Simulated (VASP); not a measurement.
Calculation: MS2 meta-GGA, VASP's PBE PAW potentials (set 64) (plane waves; VASP).

The input files of a VASP run:

KPOINTS:
```
Automatic
0
gamma
  14 14 14
```

**POSCAR**
```
ZrN
1
    0.0000000000     2.3097785786     2.3097785786
    2.3097785786     0.0000000000     2.3097785786
    2.3097785786     2.3097785786     0.0000000000
Zr N
1 1
Direct
  0.0000000000   0.0000000000   0.0000000000
  0.5000000000   0.5000000000   0.5000000000
```

INCAR:
```
LWAVE = F
ENCUT = 520   # plane-wave cut-off (eV)
NELM = 100   # most electronic steps
SIGMA = 0.1   # width (eV)
LMAXMIX = 4   # l cut-off of mixed one-centre charges
LASPH = T
METAGGA = MS2
ISMEAR = 1   # Methfessel-Paxton
ALGO = Normal   # blocked Davidson
PREC = Accurate
LCHARG = F
LMIXTAU = T
SYSTEM = ZrN
EDIFF = 1E-7   # SCF stop (eV)
LREAL = F
ISIF = 2   # forces and stress, cell fixed
```

POTCAR, in this order: Zr_sv N (PBE.64 set). Program: vasp_std.

### Question
Predict the energy per atom (σ→0), pressure, band gap (on the k-mesh).

### Answer

The energy per atom (σ→0) is -11.251 eV/atom and the band gap (on the k-mesh) is none (metal, semimetal or under 0.01 eV). The pressure is -7.27 GPa.

OSZICAR:
```
...
DAV:  23    -0.225027544585E+02    0.13191E-04   -0.19481E-05  2596   0.661E-02    0.713E-02
DAV:  24    -0.225027370373E+02    0.17421E-04   -0.11083E-05  3756   0.362E-02    0.427E-02
DAV:  25    -0.225027232048E+02    0.13832E-04   -0.15088E-05  3552   0.334E-02    0.645E-03
DAV:  26    -0.225027211537E+02    0.20511E-05   -0.59568E-07  2880   0.102E-02    0.404E-03
DAV:  27    -0.225027204602E+02    0.69348E-06   -0.70389E-07  3404   0.988E-03    0.149E-03
DAV:  28    -0.225027198296E+02    0.63057E-06   -0.67819E-08  1384   0.348E-03    0.851E-04
DAV:  29    -0.225027197691E+02    0.60527E-07   -0.28074E-08  1292   0.156E-03
   1 F= -.22502720E+02 E0= -.22502422E+02  d E =-.894472E-03
```

The compound is ZrN in the rock salt structure. This cell is one point of a volume scan, at 1.03 of the reference volume. The electron count is odd and the run is not spin-polarised, which forces a metal.
